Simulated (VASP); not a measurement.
Given:

```
Sn
1.0
    0.00000     3.26896     3.26896
    3.26896     0.00000     3.26896
    3.26896     3.26896     0.00000
Sn
2
Direct
  0.00000   0.00000   0.00000
  0.25000   0.25000   0.25000
```

Method: PBEsol GGA, VASP's PBE PAW potentials (set 64) (plane waves; VASP 6.6.1). Numerical set-up: no spin–orbit coupling, 400 eV cut-off, Gaussian smearing of 0.050 eV, potentials Sn_d.

Q: Give the energies of bands 12 to 17 at the high-symmetry points, in eV from the Fermi level.

A: 
```json
[
 {"band": "12", "Γ": "-0.85", "X": "-7.46", "U": "-6.99", "L": "-6.25", "W": "-7.41"},
 {"band": "13", "Γ": "0.08", "X": "-2.40", "U": "-3.30", "L": "-1.09", "W": "-2.98"},
 {"band": "14", "Γ": "0.08", "X": "-2.40", "U": "-2.05", "L": "-1.09", "W": "-2.98"},
 {"band": "15", "Γ": "0.08", "X": "0.78", "U": "1.05", "L": "-0.11", "W": "3.32"},
 {"band": "16", "Γ": "2.14", "X": "0.78", "U": "3.28", "L": "3.20", "W": "3.32"},
 {"band": "17", "Γ": "2.14", "X": "7.56", "U": "5.62", "L": "3.20", "W": "3.96"}
]
```

It has no gap at this level: it comes out as a metal or semimetal. Spin–orbit coupling, left out here, would split the threefold level at Γ near the Fermi level.

The compound is Sn in the diamond structure, grey tin, stable below 13 °C. It was relaxed first.
